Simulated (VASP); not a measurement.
# KY18 in VASP: a series of runs, part 2 of 2

VASP 6.6.1.

## Step 3: Single point, PBE+D3(BJ)

INCAR reads:

```
SYSTEM = KY18
PREC = Accurate
ENCUT = 520
EDIFF = 1E-6
ISMEAR = -1
SIGMA = 0.05
LREAL = Auto
LASPH = .TRUE.
NELM = 60
ALGO = Normal
ISIF = 2
LWAVE = .FALSE.
LCHARG = .FALSE.
GGA = PE
IVDW = 12
NBANDS = 118
```

KPOINTS reads:

```
Automatic mesh
0
G
  2 2 1
  0 0 0
```

POSCAR reads:

```
KY18
1.0
    7.3000000000      0.0000000000      0.0000000000
    5.4750000000      9.4829780000      0.0000000000
    0.0000000000      0.0000000000     18.7341500000
Y K
18 1
Direct
    0.0000000000      0.0000000000      0.0533785000
    0.5000000000      0.0000000000      0.0533785000
    0.0000000000      0.3333333000      0.0533785000
    0.5000000000      0.3333333000      0.0533785000
    0.0000000000      0.6666667000      0.0533785000
    0.5000000000      0.6666667000      0.0533785000
   -0.1631776136      0.2215603509      0.1976745817
    0.3332409825      0.2210824291      0.1978105718
   -0.1633725513      0.5530926285      0.2016416679
    0.3337643918      0.5565433814      0.1985646253
   -0.1646382596      0.8870661828      0.1974338020
    0.3371692920      0.8855232112      0.1986101163
   -0.0034090088      0.0018449569      0.3410639580
    0.5020012014      0.0010653243      0.3417504671
    0.0025272857      0.3287731712      0.3507790764
    0.4999492354      0.3323505178      0.3392583846
   -0.0012982174      0.6695544246      0.3474410483
    0.4998536280      0.6661192672      0.3478090180
    0.6660831833      0.1266122805      0.5300596991
```

Potentials or basis: VASP PAW PBE potentials, release 64 (Y_sv, K_sv).

Started as:

```console
> cat potpaw_PBE.64/Y_sv/POTCAR potpaw_PBE.64/K_sv/POTCAR > POTCAR
> mpirun -np 1 vasp_std > vasp.out
```

OUTCAR:

```text
SYSTEM = KY18
   PREC = Accurate
   ENCUT = 520
   EDIFF = 1E-6
   ISMEAR = -1
   LREAL = Auto
   LASPH = .TRUE.
   NELM = 60
   ISIF = 2
   GGA = PE
   IVDW = 12
 IVDW          = 12

 ion  position               nearest neighbor table
   1  0.000  0.000  0.053-   7 3.42  11 3.43  12 3.46   5 3.65   3 3.65   6 3.65   4 3.65   2 3.65
                             2 3.65
   2  0.500  0.000  0.053-   8 3.42  11 3.43  12 3.45   6 3.65   4 3.65   5 3.65   3 3.65   1 3.65
                             1 3.65
   3  0.000  0.333  0.053-   7 3.42   8 3.43   9 3.47   1 3.65   2 3.65   4 3.65   4 3.65   6 3.65
                             5 3.65
   4  0.500  0.333  0.053-   8 3.44   7 3.44  10 3.45   2 3.65   1 3.65   3 3.65   3 3.65   5 3.65
                             6 3.65
   5  0.000  0.667  0.053-  11 3.41  10 3.44   9 3.49   1 3.65   2 3.65   6 3.65   6 3.65   4 3.65
                             3 3.65
   6  0.500  0.667  0.053-  12 3.42  10 3.43   9 3.50   2 3.65   1 3.65   5 3.65   5 3.65   3 3.65
                             4 3.65
   7  0.837  0.222  0.198-  13 3.40  16 3.40   3 3.42   1 3.42   4 3.44  15 3.53   8 3.62   9 3.63
                            12 3.67  11 3.67  10 3.67   8 3.68
   8  0.333  0.221  0.198-  16 3.39  14 3.41   2 3.42   3 3.43   4 3.44  15 3.55   7 3.62   9 3.63
[... 234 lines left out ...]
      5     -43.0065      2.00000
      6     -43.0020      2.00000
[... 461 lines left out ...]
    114       0.3265      0.00476
    115       0.5270      0.00009
 [bands above 115 left out]

------------------------ aborting loop because EDIFF is reached ----------------------------------------

 Edisp (eV)   -4.43590

 E8    (eV) :    -2.4156

  FORCE on cell =-STRESS in cart. coord.  units (eV):
  Direction    XX          YY          ZZ          XY          YZ          ZX
  --------------------------------------------------------------------------------------
  -------------------------------------------------------------------------------------
  Total      -9.15201   -10.29173    -0.00200    -0.13173     0.03981    -0.01499
  in kB     -11.30642   -12.71444    -0.00247    -0.16274     0.04918    -0.01852
  external pressure =       -8.01 kB  Pullay stress =        0.00 kB

 VOLUME and BASIS-vectors are now :
 -----------------------------------------------------------------------------
  energy-cutoff  :      520.00
  volume of cell :     1296.89
      direct lattice vectors                 reciprocal lattice vectors
     7.300000000  0.000000000  0.000000000     0.136986301 -0.079089079  0.000000000
     5.475000000  9.482978000  0.000000000     0.000000000  0.105452106  0.000000000
     0.000000000  0.000000000 18.734150000     0.000000000  0.000000000  0.053378456

 POSITION                                       TOTAL-FORCE (eV/Angst)
 -----------------------------------------------------------------------------------
      0.00000      0.00000      1.00000         0.034287     -0.018300     -0.055735
      3.65000      0.00000      1.00000        -0.031660     -0.018027     -0.051231
      1.82500      3.16099      1.00000        -0.001348      0.028503     -0.021669
      5.47500      3.16099      1.00000        -0.000567      0.030795     -0.046128
      3.65000      6.32199      1.00000        -0.006526     -0.013489      0.003833
      7.30000      6.32199      1.00000         0.020633     -0.007556      0.016269
[... 11 lines left out ...]
      7.29593      6.31679      6.51591        -0.009598      0.003273      0.004288
      5.55561      1.20066      9.93022         0.001203     -0.000311     -0.058966
 -----------------------------------------------------------------------------------
    total drift:                                0.003412     -0.002145      0.002580

  FREE ENERGIE OF THE ION-ELECTRON SYSTEM (eV)
  ---------------------------------------------------
  free  energy   TOTEN  =      -113.2404774272 eV

  energy  without entropy=     -112.9215204697  energy(sigma->0) =     -113.08099895
```

Wall time 57 min (1 thread of Intel Xeon Platinum 8488C (Sapphire Rapids), shared host); peak memory 1.3 GiB.

Results:

- Free energy: -113.2405 eV
- Largest force: 0.068 eV/Å
- Band gap on the k mesh: zero (an odd number of electrons rules out a gap without spin polarisation)
- Dispersion energy per atom: -0.233 eV

Forces on the atoms (eV/Å):
```
Y    0.034 -0.018 -0.056
Y   -0.032 -0.018 -0.051
Y   -0.001  0.029 -0.022
Y   -0.001  0.031 -0.046
Y   -0.007 -0.013  0.004
Y    0.021 -0.008  0.016
Y    0.026 -0.001  0.012
Y   -0.039  0.000  0.016
Y   -0.004 -0.014  0.004
Y   -0.006  0.007  0.011
Y    0.002 -0.014  0.011
Y   -0.005  0.004  0.012
Y   -0.004  0.007  0.047
Y    0.003  0.000  0.041
Y    0.005 -0.005 -0.004
Y    0.006  0.012  0.058
Y    0.012 -0.001  0.001
Y   -0.010  0.003  0.004
K    0.001  0.000 -0.059
```

Levels at points of the mesh, in eV from the Fermi level:
| k point | band 99 | band 100 | band 101 | band 102 | band 103 | band 104 | band 105 | band 106 | band 107 | band 108 |
| --- | --- | --- | --- | --- | --- | --- | --- | --- | --- | --- |
| (0.00, 0.00, 0.00) | -0.18 | -0.18 | -0.17 | -0.15 | -0.14 | -0.12 | -0.09 | 0.16 | 0.31 | 0.33 |
| (0.50, 0.00, 0.00) | -0.10 | -0.10 | -0.07 | -0.04 | 0.02 | 0.04 | 0.06 | 0.08 | 0.26 | 0.29 |
| (0.00, 0.50, 0.00) | -0.20 | -0.17 | -0.16 | -0.15 | -0.12 | 0.04 | 0.20 | 0.28 | 0.32 | 0.34 |
| (0.50, 0.50, 0.00) | -0.18 | -0.16 | -0.16 | -0.14 | -0.10 | -0.01 | 0.05 | 0.05 | 0.09 | 0.12 |

Caveat: the k points lie up to 0.44 Å⁻¹ apart, too coarse for converged energies and pressures of a metal; there is no dipole correction, which matters where the two faces differ.

## Step 4: Single point, PBE+D3(BJ)

INCAR reads:

```
SYSTEM = KY18
PREC = Accurate ; ENCUT = 520
EDIFF = 1E-7 ; ISMEAR = -1
SIGMA = 0.05 ; LREAL = Auto
LASPH = .TRUE. ; NELM = 60
ALGO = Normal ; ISIF = 2
LWAVE = .FALSE. ; LCHARG = .FALSE.
GGA = PE ; IVDW = 12
NBANDS = 118
```

KPOINTS reads:

```
regular mesh
0
G
  2 2 1
  0 0 0
```

POSCAR reads:

```
KY18
1.0
    7.3000000000      0.0000000000      0.0000000000
    5.4750000000      9.4829780000      0.0000000000
    0.0000000000      0.0000000000     18.7341500000
Y K
18 1
Direct
    0.0000000000      0.0000000000      0.0533784559
    0.5000000000      0.0000000000      0.0533784559
   -0.0000005800      0.3333341066      0.0533784559
    0.4999994200      0.3333341066      0.0533784559
   -0.0000011600      0.6666682133      0.0533784559
    0.4999988400      0.6666682133      0.0533784559
    0.0153046391      0.2580413031      0.2162254492
    0.5348090037      0.2140994105      0.2397920375
   -0.0011047650      0.5201214218      0.2161560573
    0.4627951220      0.5410220292      0.2293565494
   -0.0405523723      0.9080059028      0.2185313985
    0.4688162170      0.8903637655      0.2271413435
    0.1784698757     -0.0254666836      0.3730406771
    0.5810785338      0.0350733704      0.3800866332
    0.1139407260      0.3602982101      0.3880773881
    0.6715078960      0.3598342209      0.3718343239
    0.0920677991      0.7151972724      0.3950806415
    0.6145115795      0.6712448347      0.3824032582
    0.5765529300     -0.1675317606      0.5923407254
```

Potentials or basis: VASP PAW PBE potentials, release 64 (Y_sv, K_sv).

Started as:

```console
> cat potpaw_PBE.64/Y_sv/POTCAR potpaw_PBE.64/K_sv/POTCAR > POTCAR
> mpirun -np 1 vasp_std > vasp.out
```

OUTCAR:

```text
SYSTEM = KY18
   PREC = Accurate
   ENCUT = 520
   EDIFF = 1E-7
   ISMEAR = -1
   LREAL = Auto
   LASPH = .TRUE.
   NELM = 60
   ISIF = 2
   GGA = PE
   IVDW = 12
 IVDW          = 12

 ion  position               nearest neighbor table
   1  0.000  0.000  0.053-  11 3.31   6 3.65   5 3.65   2 3.65   2 3.65   3 3.65   4 3.65   7 4.20

   2  0.500  0.000  0.053-  12 3.52   5 3.65   6 3.65   1 3.65   1 3.65   4 3.65   3 3.65   8 4.28
                            11 4.30
   3  1.000  0.333  0.053-   7 3.15   4 3.65   4 3.65   1 3.65   2 3.65   6 3.65   5 3.65   9 3.67
[... 721 lines left out ...]
  Total     -18.85541   -13.41025   -13.25604     4.54364    -3.51630    -0.11959
  in kB     -23.29405   -16.56708   -16.37657     5.61323    -4.34406    -0.14774
  external pressure =      -18.75 kB  Pullay stress =        0.00 kB

 VOLUME and BASIS-vectors are now :
 -----------------------------------------------------------------------------
  energy-cutoff  :      520.00
  volume of cell :     1296.89
      direct lattice vectors                 reciprocal lattice vectors
     7.300000000  0.000000000  0.000000000     0.136986301 -0.079089079  0.000000000
     5.475000000  9.482978000  0.000000000     0.000000000  0.105452106  0.000000000
     0.000000000  0.000000000 18.734150000     0.000000000  0.000000000  0.053378456

 POSITION                                       TOTAL-FORCE (eV/Angst)
 -----------------------------------------------------------------------------------
      0.00000      0.00000      1.00000         0.221184      0.203298      0.103504
      3.65000      0.00000      1.00000         0.139907      0.054189      0.479941
      9.12500      3.16100      1.00000        -0.003920      0.228887     -0.417851
      5.47500      3.16100      1.00000        -0.158568     -0.011668      0.634315
     10.95000      6.32200      1.00000         0.183442      0.250470      0.332228
      7.30000      6.32200      1.00000         0.044815     -0.057667      0.617344
[... 11 lines left out ...]
      8.16100      6.36540      7.16400         0.665294      0.323163     -0.404304
      8.76660      7.89428     11.09700        -0.036823      0.014080     -0.357489
 -----------------------------------------------------------------------------------
    total drift:                               -0.000244      0.002577     -0.006866

  FREE ENERGIE OF THE ION-ELECTRON SYSTEM (eV)
  ---------------------------------------------------
  free  energy   TOTEN  =      -108.9209118595 eV

  energy  without entropy=     -108.6007074411  energy(sigma->0) =     -108.76080965
```

stdout:

```text
POSCAR found type information on POSCAR Y K
 POSCAR found :  2 types and      19 ions
 scaLAPACK will be used
 LDA part: xc-table for (Slater+PW92), standard interpolation
 POSCAR, INCAR and KPOINTS ok, starting setup
 FFT: planning ... GRIDC
 FFT: planning ... GRID_SOFT
 FFT: planning ... GRID
 WAVECAR not read
 entering main loop
```

It took 32 min on 1 thread of AMD EPYC 9R45 (Zen 5), shared host; peak memory 1.3 GiB.

Results:

* Free energy: -108.9209 eV
* Largest force: 2.696 eV/Å
* Band gap on the k mesh: zero (an odd number of electrons rules out a gap without spin polarisation)
* Dispersion energy per atom: -0.218 eV

Forces in eV/Å, atoms in the order of the input:
```
Y    0.221  0.203  0.104
Y    0.140  0.054  0.480
Y   -0.004  0.229 -0.418
Y   -0.159 -0.012  0.634
Y    0.183  0.250  0.332
Y    0.045 -0.058  0.617
Y   -1.226 -2.252  0.833
Y   -0.507  0.483 -0.615
Y    0.552  1.801  0.240
Y    0.221  0.766 -0.327
Y   -0.181 -0.834  0.295
Y    0.336 -0.095 -0.471
Y   -0.532  1.261 -0.008
Y    0.535 -0.744 -0.055
Y    0.839  0.057 -0.461
Y   -0.837 -0.717  0.168
Y   -0.256 -0.729 -0.587
Y    0.665  0.323 -0.404
K   -0.037  0.014 -0.357
```

Caveat: the k points lie up to 0.44 Å⁻¹ apart, too coarse for converged energies and pressures of a metal; the atoms stand as in a frame of molecular dynamics; there is no dipole correction, which matters where the two faces differ.

## Step 5: The runs side by side

| cell | gap on the mesh (eV) | largest force (eV/Å) |
| --- | --- | --- |
| as given, atomic positions A | none | 2.01 |
| as given, atomic positions B | none | 0.07 |
| as given, atomic positions C | none | 2.70 |

Alike in all rows: task single point; level PBE+D3(BJ); potentials or basis VASP PAW PBE potentials, release 64 (Y_sv, K_sv); no spin polarisation; k mesh 2 × 2 × 1; cutoff (eV) 520; smearing fermi-dirac 0.05 eV.

Caveats: all runs use coarse meshes; there is no dipole correction, which matters where the two faces differ; the atoms stand as in a frame of molecular dynamics (at least some runs).

Absolute energies hang on the potentials; compare differences alone.
